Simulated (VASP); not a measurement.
A cell of InAs (zinc blende) near equilibrium:

```xyz
2
Lattice="0.0000 3.0929 3.0929 3.0929 0.0000 3.0929 3.0929 3.0929 0.0000" Properties=species:S:1:pos:R:3 pbc="T T T"
In     0.0000     0.0000     0.0000
As     1.5465     1.5465     1.5465
```

All values below come from PBE GGA, VASP's PBE PAW potentials (set 64) (plane waves; VASP 6.6.1).

| run | ΔE (meV/atom) | σxx | σyy | σzz | largest shear component, with its sign (GPa) |
|---|---|---|---|---|---|
| as it is | 0.0 | 0.07 | 0.07 | 0.07 | 0.00 |
| after one change | 0.5 | -0.62 | -0.30 | -0.30 | 0.00 |
Stress is in GPa, positive when the cell is compressed.

Which change was made?
A) isotropic strain of -1.0 %
B) uniaxial strain of +1.5 % along z
C) uniaxial strain of -0.5 % along x
D) uniaxial strain of +1.0 % along x

D, uniaxial strain of +1.0 % along x

The compound is InAs in the zinc blende structure.
